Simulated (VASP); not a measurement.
Input:

```yaml
crystal:
  lattice:
    - [1.85462, -3.21229, 0.00000]
    - [1.85462, 3.21229, 0.00000]
    - [0.00000, 0.00000, 6.16583]
  atoms:
    - { symbol: Hf, position: [0.00000, 0.00000, 0.00000] }
    - { symbol: Se, position: [0.33333, 0.66667, 0.25475] }
    - { symbol: Se, position: [0.66667, 0.33333, 0.74525] }
```

Computed with PBEsol GGA, VASP's PBE PAW potentials (set 64) (plane waves; VASP). Settings: 400 eV cut-off, 8×8×4 Γ-centred mesh, tetrahedra with Blöchl corrections, potentials Hf_pv Se.

The cores are frozen, which limits the accuracy of field gradients. Without a dispersion term in the relaxation, distances and binding between the weakly bound layers, chains or molecules are unreliable, and so is what depends on them.

Question: Give the principal components of the electric field gradient (V/Å²) and the asymmetry η at each nucleus.

Answer: 
```json
[
 {"atom": "Hf1", "Vxx": "32.2", "Vyy": "32.2", "Vzz": "-64.3", "η": "0.00"},
 {"atom": "Se2", "Vxx": "-1.1", "Vyy": "-1.1", "Vzz": "2.1", "η": "0.00"},
 {"atom": "Se3", "Vxx": "-1.1", "Vyy": "-1.1", "Vzz": "2.1", "η": "0.00"}
]
```

The compound is HfSe2 in the 1T layered structure. It was relaxed first.
